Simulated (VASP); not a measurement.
A convergence study with VASP on Tb (hcp): one setting is varied, all else stays as given below, so the limit is that of these other settings. The cell's lengths are 1 % over those of the tabulated start and one atom is moved, so it is off equilibrium.

```yaml
crystal:
  lattice:
    - [1.81800, -3.14887, 0.00000]
    - [1.81800, 3.14887, 0.00000]
    - [0.00000, 0.00000, 5.74690]
  atoms:
    - { symbol: Tb, position: [0.33333, 0.66667, 0.25000] }
    - { symbol: Tb, position: [0.68333, 0.35000, 0.75000] }
```

All values below come from PBE GGA, VASP's PBE PAW potentials (set 64) (plane waves; VASP 6.6.1). The tightest run used: 1000 eV cut-off, 13×13×7 Γ-centred mesh, first-order Methfessel-Paxton smearing of 0.10 eV, potentials Tb_3.

The 4f electrons are frozen in the core of the lanthanide potential, so the 4f levels and their magnetism are missing.

Q: The settings run are ENCUT = 150; ENCUT = 200; ENCUT = 250; ENCUT = 300; ENCUT = 350; ENCUT = 400; ENCUT = 450; ENCUT = 500; ENCUT = 550; ENCUT = 600; ENCUT = 650; ENCUT = 700; ENCUT = 750; ENCUT = 800; ENCUT = 850; ENCUT = 1000. From which on does the stress (every component) stay within 0.1 GPa of the tightest run?

A: From ENCUT = 250 on: it is off by 0.05 there and by no more than 0.1 in any finer run, while ENCUT = 200 is off by 0.26.
```
setting       E (eV/atom)  pressure (GPa)  largest force (eV/Å)  plane waves  difference judged (GPa)
------------  -----------  --------------  --------------------  -----------  -----------------------
ENCUT = 150       -4.5265           -1.12                 0.054          288                     0.50
ENCUT = 200       -4.5443           -0.90                 0.055          436                     0.26
ENCUT = 250       -4.5506           -0.68                 0.056          603                     0.05
ENCUT = 300       -4.5517           -0.67                 0.055          790                     0.04
ENCUT = 350       -4.5522           -0.66                 0.055         1014                     0.02
ENCUT = 400       -4.5525           -0.65                 0.055         1209                     0.01
ENCUT = 450       -4.5527           -0.65                 0.055         1442                     0.01
ENCUT = 500       -4.5528           -0.64                 0.055         1701                     0.01
ENCUT = 550       -4.5528           -0.64                 0.055         1937                     0.01
ENCUT = 600       -4.5528           -0.64                 0.055         2243                     0.00
ENCUT = 650       -4.5528           -0.64                 0.055         2497                     0.00
ENCUT = 700       -4.5528           -0.64                 0.055         2792                     0.00
ENCUT = 750       -4.5528           -0.64                 0.055         3092                     0.00
ENCUT = 800       -4.5528           -0.64                 0.055         3417                     0.00
ENCUT = 850       -4.5528           -0.64                 0.055         3730                     0.00
ENCUT = 1000      -4.5528           -0.64                 0.055         4756                     0.00
```

Left out are rungs that failed or repeat a setting and relaxations that didn't move; long series are thinned to 24 rows.

The compound is Tb in the hcp structure. The cell was not relaxed at this level, it is distorted from the ideal structure.
